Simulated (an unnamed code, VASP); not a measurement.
## Al3GaN4: VASP beside the unnamed code

Aim: how closely do two programs agree when they are given the same cell, functional and k mesh? The cell is generated by rule, not measured, and may not be a known phase. The cell is taken from a series of runs on this material, whose earlier steps may have relaxed, scaled, displaced or heated it; both programs get it as it stands.

Program: the unnamed code. Level of theory: plane waves, with VASP 6.6.1 beside it; LDA. Results are calculated unless marked as measured.

The structure was built from a prototype and need not be the compound's stable phase.

## Step 1: Starting point

Symmetry: P-43m, No. 215, cubic system. The conventional cell has a = 4.370 Å, b = 4.370 Å, c = 4.370 Å, α = 90.00°, β = 90.00°, γ = 90.00°. Nearest to N lie 3 Al at 1.88 Å and 1 Ga at 1.93 Å. Al has 4 N at 1.88 Å nearest. Nearest to Ga lie 4 N at 1.93 Å. Farther neighbours and most contacts between anions are not listed.

As a file:

```
N Al Ga
1.0
     4.37003    0.00000    0.00000
     0.00000    4.37003    0.00000
     0.00000    0.00000    4.37003
N Al Ga
4 3 1
Cartesian
  1.1148 1.0702 1.0702
  3.2552 3.2998 1.0702
  3.2552 1.0702 3.2998
  1.1148 3.2998 3.2998
  0.0000 0.0000 0.0000
  2.1850 2.1850 0.0000
  2.1850 0.0000 2.1850
  0.0000 2.1850 2.1850
```

## Step 2: VASP: zone-centre phonons, LDA

Second derivatives magnify differences that forces hide, and they need a tight electronic threshold.

Lines of VASP's logs that name or quote its potential files are left out.

INCAR

```
SYSTEM = Al3GaN4
PREC = Accurate
ENCUT = 600
EDIFF = 1E-08
NELM = 120
ISMEAR = 0
SIGMA = 0.01
LREAL = .FALSE.
ALGO = Normal
GGA = CA
NBANDS = 29
LORBIT = 11
LWAVE = .FALSE.
LCHARG = .FALSE.
ISIF = 2
IBRION = 8
LEPSILON = .TRUE.
LASPH = .TRUE.
GGA_COMPAT = .FALSE.
EFERMI = MIDGAP
KPAR = 2
```

POSCAR

```
Al3GaN4
1.0
    4.3700309256      0.0000000000      0.0000000000
    0.0000000000      4.3700309256      0.0000000000
    0.0000000000      0.0000000000      4.3700309256
N Al Ga
4 3 1
Direct
    0.2551001469      0.2448998531      0.2448998531
    0.7448998531      0.7551001469      0.2448998531
    0.7448998531      0.2448998531      0.7551001469
    0.2551001469      0.7551001469      0.7551001469
    0.0000000000      0.0000000000      0.0000000000
    0.5000000000      0.5000000000      0.0000000000
    0.5000000000      0.0000000000      0.5000000000
    0.0000000000      0.5000000000      0.5000000000
```

KPOINTS

```
Automatic mesh
0
Gamma
6 6 6
0 0 0
```

Potentials, in the order of the species: N, Al and Ga_d (LDA family, release 64).

Launch:

```sh
$ mpirun -np 2 vasp_std
```

Numbers of over 12 decimals in the logs are rounded to 6 here.

The program printed:

```text
[banner, memory and clock lines left out]
running    2 mpi-ranks, on    1 nodes
 distrk:  each k-point on    1 cores,    2 groups
 distr:  one band on    1 cores,    1 groups

 POSCAR found type information on POSCAR N AlGa
 POSCAR found :  3 types and       8 ions
 LDA part: xc-table for (Slater(with rela. corr.)+CA(PZ))
 , standard interpolation
 POSCAR, INCAR and KPOINTS ok, starting setup
 FFT: planning ... GRIDC
 FFT: planning ... GRID_SOFT
 FFT: planning ... GRID
 WAVECAR not read
 entering main loop
       N       E                     dE             d eps       ncg     rms          rms(c)
DAV:   1     0.370078151641E+03    0.37008E+03   -0.20802E+04  1247   0.197E+03
DAV:   2    -0.210286674421E+02   -0.39111E+03   -0.36600E+03  1350   0.519E+02
DAV:   3    -0.709949778983E+02   -0.49966E+02   -0.49284E+02  1299   0.142E+02
DAV:   4    -0.730100039702E+02   -0.20150E+01   -0.20056E+01  1547   0.310E+01
DAV:   5    -0.730527088866E+02   -0.42705E-01   -0.42657E-01  1423   0.438E+00    0.170E+01
DAV:   6    -0.631778485017E+02    0.98749E+01   -0.35580E+01  1791   0.598E+01    0.577E+00
DAV:   7    -0.631948052776E+02   -0.16957E-01   -0.26626E+00  1370   0.968E+00    0.383E+00
DAV:   8    -0.630929903819E+02    0.10181E+00   -0.45125E-01  1497   0.612E+00    0.885E-01
DAV:   9    -0.630698103406E+02    0.23180E-01   -0.90440E-02  1750   0.401E+00    0.418E-01
DAV:  10    -0.630699286688E+02   -0.11833E-03   -0.11369E-02  1380   0.622E-01    0.161E-01
DAV:  11    -0.630699528536E+02   -0.24185E-04   -0.60737E-04  1863   0.225E-01    0.199E-02
DAV:  12    -0.630699537050E+02   -0.85138E-06   -0.71958E-05  1377   0.719E-02    0.159E-02
DAV:  13    -0.630699533512E+02    0.35377E-06   -0.44205E-06  1833   0.257E-02    0.815E-03
DAV:  14    -0.630699530868E+02    0.26444E-06   -0.23137E-06  1808   0.135E-02    0.233E-03
DAV:  15    -0.630699530593E+02    0.27503E-07   -0.20965E-07  1475   0.293E-03    0.471E-04
DAV:  16    -0.630699530556E+02    0.36653E-08   -0.28990E-08  1135   0.169E-03
   1 F= -.63069953E+02 E0= -.63069953E+02  d E =0.000000E+00
 Linear response reoptimize wavefunctions to high precision
DAV:   1    -0.630699530559E+02   -0.28194E-09   -0.31896E-09   831   0.548E-04
DAV:   2    -0.630699530559E+02   -0.50022E-10   -0.63306E-10   740   0.214E-04
 Linear response G [H, r] |phi>, progress :
  Direction:   1
       N       E                     dE             d eps       ncg     rms
RMM:   1    -0.118044491644E+03   -0.11804E+03    0.34961E+02  1608   0.261E+02
RMM:   2    -0.114312123197E+03    0.37324E+01   -0.87532E+01  2269   0.645E+01
RMM:   3    -0.128623429640E+03   -0.14311E+02   -0.55796E+00  2425   0.193E+01
RMM:   4    -0.130116159524E+03   -0.14927E+01   -0.23873E+00  2461   0.481E+00
RMM:   5    -0.130061718247E+03    0.54441E-01   -0.54113E-01  2528   0.139E+00
RMM:   6    -0.130055045634E+03    0.66726E-02   -0.36581E-01  2527   0.430E-01
RMM:   7    -0.130022609091E+03    0.32437E-01   -0.21734E-02  2566   0.136E-01
RMM:   8    -0.130023935536E+03   -0.13264E-02   -0.33215E-02  2570   0.487E-02
RMM:   9    -0.130020782343E+03    0.31532E-02   -0.14576E-03  2566   0.175E-02
RMM:  10    -0.130021136183E+03   -0.35384E-03   -0.48682E-03  2477   0.712E-03
RMM:  11    -0.130020591041E+03    0.54514E-03    0.65206E-04  2358   0.288E-03
RMM:  12    -0.130020694177E+03   -0.10314E-03   -0.35837E-04  2224   0.148E-03
RMM:  13    -0.130020690589E+03    0.35879E-05   -0.43937E-04  2065   0.920E-04
RMM:  14    -0.130020780201E+03   -0.89612E-04   -0.11551E-03  1871   0.719E-04
RMM:  15    -0.130020587606E+03    0.19259E-03    0.10573E-03  1745   0.645E-04
RMM:  16    -0.130020660641E+03   -0.73035E-04    0.39765E-04  1658   0.620E-04
RMM:  17    -0.130020653992E+03    0.66491E-05    0.22849E-04  1603   0.608E-04
RMM:  18    -0.130020658894E+03   -0.49016E-05    0.58652E-04  1586   0.604E-04
 Linear response G [H, r] |phi>, progress :
  Direction:   2
       N       E                     dE             d eps       ncg     rms
RMM:   1    -0.115075575985E+03   -0.11508E+03    0.39374E+02  1623   0.267E+02
RMM:   2    -0.126446159049E+03   -0.11371E+02   -0.13825E+02  2289   0.672E+01
RMM:   3    -0.138994873282E+03   -0.12549E+02   -0.10534E+01  2456   0.196E+01
RMM:   4    -0.140193764455E+03   -0.11989E+01   -0.31385E+00  2484   0.489E+00
RMM:   5    -0.140080597973E+03    0.11317E+00   -0.66320E-01  2546   0.142E+00
RMM:   6    -0.140058467382E+03    0.22131E-01   -0.33833E-01  2547   0.459E-01
RMM:   7    -0.140029047471E+03    0.29420E-01   -0.25704E-02  2590   0.157E-01
RMM:   8    -0.140029628316E+03   -0.58085E-03   -0.29410E-02  2610   0.586E-02
RMM:   9    -0.140026653953E+03    0.29744E-02    0.78374E-04  2568   0.208E-02
RMM:  10    -0.140027161772E+03   -0.50782E-03   -0.42077E-03  2477   0.856E-03
RMM:  11    -0.140026652736E+03    0.50904E-03    0.90491E-04  2343   0.346E-03
RMM:  12    -0.140026715384E+03   -0.62649E-04    0.27467E-04  2199   0.175E-03
[...]
RMM:   7    -0.928863805227E+00   -0.81818E-03   -0.37134E-05  6197   0.316E-02    0.859E-03
RMM:   8    -0.928726677500E+00    0.13713E-03    0.44588E-06  6437   0.941E-03    0.113E-03
RMM:   9    -0.928730959277E+00   -0.42818E-05    0.53557E-07  6537   0.288E-03    0.548E-04
RMM:  10    -0.928714722681E+00    0.16237E-04   -0.82886E-08  6585   0.866E-04    0.116E-04
[...]
RMM:  11    -0.928752842379E+00   -0.14654E-05    0.78627E-08  6455   0.318E-04    0.417E-05
RMM:  12    -0.928752049901E+00    0.79248E-06   -0.15953E-08  5003   0.122E-04    0.160E-05
RMM:  13    -0.928751754560E+00    0.29534E-06    0.13878E-08  3529   0.707E-05    0.242E-06
 change of polarisation eV/A/(eV/A) component  3 :    -0.025    -0.315     1.747
 dielectric tensor                  component  3 :    -0.054    -0.683     4.788
 Linear response DOF=           4
 Linear response progress:
  Degree of freedom:   1/  4
       N       E                     dE             d eps       ncg     rms          rms(c)
RMM:   1    -0.243698014743E+00   -0.24370E+00    0.17708E-01 10100   0.266E+00
RMM:   2    -0.239464256643E+00    0.42338E-02   -0.62916E-03  7558   0.630E-01    0.179E-01
RMM:   3    -0.240189526744E+00   -0.72527E-03   -0.27560E-03  8288   0.290E-01    0.850E-02
RMM:   4    -0.241557479713E+00   -0.13680E-02   -0.13811E-03  8409   0.155E-01    0.179E-02
RMM:   5    -0.241546833815E+00    0.10646E-04   -0.44363E-05  8451   0.373E-02    0.796E-03
RMM:   6    -0.241556139265E+00   -0.93055E-05   -0.57152E-06  8662   0.115E-02    0.174E-03
RMM:   7    -0.241579205146E+00   -0.23066E-04   -0.35408E-07  8198   0.410E-03    0.899E-04
RMM:   8    -0.241573714417E+00    0.54907E-05    0.85687E-08  8520   0.130E-03    0.252E-04
RMM:   9    -0.241574228437E+00   -0.51402E-06   -0.16565E-08  8590   0.368E-04    0.133E-04
RMM:  10    -0.241573712889E+00    0.51555E-06   -0.72055E-09  8691   0.130E-04    0.588E-05
RMM:  11    -0.241573666509E+00    0.46380E-07   -0.74811E-10  8754   0.582E-05    0.130E-05
RMM:  12    -0.241573565452E+00    0.10106E-06   -0.42062E-09  8515   0.328E-05    0.692E-06
RMM:  13    -0.241573596120E+00   -0.30668E-07   -0.10959E-09  8932   0.195E-05    0.133E-06
RMM:  14    -0.241573596971E+00   -0.85049E-09   -0.40250E-09  8800   0.128E-05    0.421E-07
 first order change of Fermi-energy  -0.14056E+00
 force on displaced ion       1 direction 1 : -20.075  -0.457  -0.457
 Born effective charge ion    1 direction 1 :  -2.537   0.062   0.062
 Linear response progress:
  Degree of freedom:   2/  4
       N       E                     dE             d eps       ncg     rms          rms(c)
RMM:   1    -0.137229989798E-01   -0.13723E-01    0.17531E-02  8469   0.970E-01
RMM:   2    -0.896466575496E-02    0.47583E-02   -0.38096E-03  5638   0.356E-01    0.114E-01
RMM:   3    -0.866091572236E-02    0.30375E-03   -0.69630E-04  6246   0.136E-01    0.505E-02
RMM:   4    -0.860255262552E-02    0.58363E-04   -0.10021E-04  6441   0.428E-02    0.240E-02
RMM:   5    -0.859401154703E-02    0.85411E-05   -0.40876E-05  6463   0.237E-02    0.524E-03
RMM:   6    -0.858682122054E-02    0.71903E-05   -0.17247E-06  6118   0.789E-03    0.157E-03
RMM:   7    -0.858605060823E-02    0.77061E-06    0.14703E-06  6378   0.259E-03    0.419E-04
RMM:   8    -0.858608554113E-02   -0.34933E-07    0.63337E-08  6317   0.712E-04    0.132E-04
RMM:   9    -0.858611939842E-02   -0.33857E-07    0.28980E-08  6541   0.240E-04    0.272E-05
RMM:  10    -0.858613096236E-02   -0.11564E-07   -0.13353E-07  6463   0.707E-05    0.977E-06
RMM:  11    -0.858612153583E-02    0.94265E-08    0.41186E-08  6682   0.254E-05    0.334E-06
 first order change of Fermi-energy   0.85470E+00
 force on displaced ion       5 direction 1 : -22.272   0.000   0.000
 Born effective charge ion    5 direction 1 :   2.418   0.000   0.000
 Linear response progress:
  Degree of freedom:   3/  4
       N       E                     dE             d eps       ncg     rms          rms(c)
RMM:   1    -0.130240864855E-01   -0.13024E-01    0.17706E-02 12950   0.972E-01
RMM:   2    -0.873770964855E-02    0.42864E-02   -0.31191E-03  8774   0.350E-01    0.111E-01
RMM:   3    -0.849087184746E-02    0.24684E-03   -0.60807E-04  9581   0.131E-01    0.500E-02
RMM:   4    -0.842983502011E-02    0.61037E-04   -0.89205E-05  9849   0.431E-02    0.228E-02
RMM:   5    -0.841817999145E-02    0.11655E-04   -0.24685E-05 10003   0.222E-02    0.523E-03
RMM:   6    -0.841162472912E-02    0.65553E-05   -0.41387E-06  9482   0.865E-03    0.222E-03
RMM:   7    -0.841037050094E-02    0.12542E-05    0.15774E-06  9833   0.335E-03    0.442E-04
RMM:   8    -0.841039163439E-02   -0.21133E-07    0.11149E-07  9725   0.779E-04    0.153E-04
RMM:   9    -0.841041636049E-02   -0.24726E-07   -0.60427E-08 10224   0.255E-04    0.343E-05
RMM:  10    -0.841041072218E-02    0.56383E-08   -0.69818E-08 10409   0.772E-05    0.121E-05
 first order change of Fermi-energy  -0.14922E-04
 force on displaced ion       5 direction 2 :   0.000 -21.225   0.000
 Born effective charge ion    5 direction 2 :   0.000   2.616   0.000
 Linear response progress:
  Degree of freedom:   4/  4
       N       E                     dE             d eps       ncg     rms          rms(c)
RMM:   1    -0.175408124075E+00   -0.17541E+00    0.27418E-01  3692   0.842E+00
RMM:   2    -0.168299789349E+00    0.71083E-02   -0.45423E-02  5644   0.154E+00    0.826E-02
RMM:   3    -0.168358794755E+00   -0.59005E-04   -0.45702E-03  6084   0.391E-01    0.430E-02
RMM:   4    -0.168071176189E+00    0.28762E-03   -0.40105E-04  6262   0.118E-01    0.123E-02
RMM:   5    -0.168011133181E+00    0.60043E-04   -0.26480E-05  6637   0.373E-02    0.464E-03
RMM:   6    -0.168003503995E+00    0.76292E-05   -0.28555E-05  6633   0.124E-02    0.217E-03
RMM:   7    -0.168001033195E+00    0.24708E-05    0.16227E-05  6629   0.511E-03    0.239E-04
RMM:   8    -0.168002645490E+00   -0.16123E-05   -0.32519E-06  6799   0.213E-03    0.120E-04
RMM:   9    -0.168002573008E+00    0.72483E-07   -0.16111E-06  6766   0.911E-04    0.475E-05
RMM:  10    -0.168001952371E+00    0.62064E-06    0.35228E-06  6869   0.398E-04    0.377E-05
RMM:  11    -0.168001954763E+00   -0.23926E-08   -0.49735E-07  6547   0.215E-04    0.207E-05
RMM:  12    -0.168002050579E+00   -0.95816E-07    0.20473E-07  6428   0.105E-04    0.282E-06
RMM:  13    -0.168002103361E+00   -0.52782E-07   -0.11028E-07  6925   0.522E-05    0.261E-06
RMM:  14    -0.168002091170E+00    0.12191E-07   -0.14914E-07  6808   0.286E-05    0.990E-07
RMM:  15    -0.168002075782E+00    0.15388E-07   -0.34852E-08  6800   0.176E-05    0.598E-07
RMM:  16    -0.168002068549E+00    0.72326E-08   -0.39366E-09  6543   0.125E-05    0.328E-07
 first order change of Fermi-energy   0.10139E+01
 force on displaced ion       8 direction 1 : -19.182  -0.000   0.000
 Born effective charge ion    8 direction 1 :   2.497   0.000   0.000
 Born effective charges drift removed
 Linear response finished
```

[end of part 1 of 3]

[Lines on the potential files, build, host, timing and source positions are cut from VASP's logs without a mark.]

[Logs are printed without paths, hosts, clocks, repeated set-up lines and the standing remarks that a program may print on its own settings, such as how far it seeks lower states.]

[Hosts, paths, dates, database ids (printed as entryN), source tags and the programs' standing remarks are cut or masked in the printed files.]

[VASP runs that did not converge can be left out without a line of their own.]
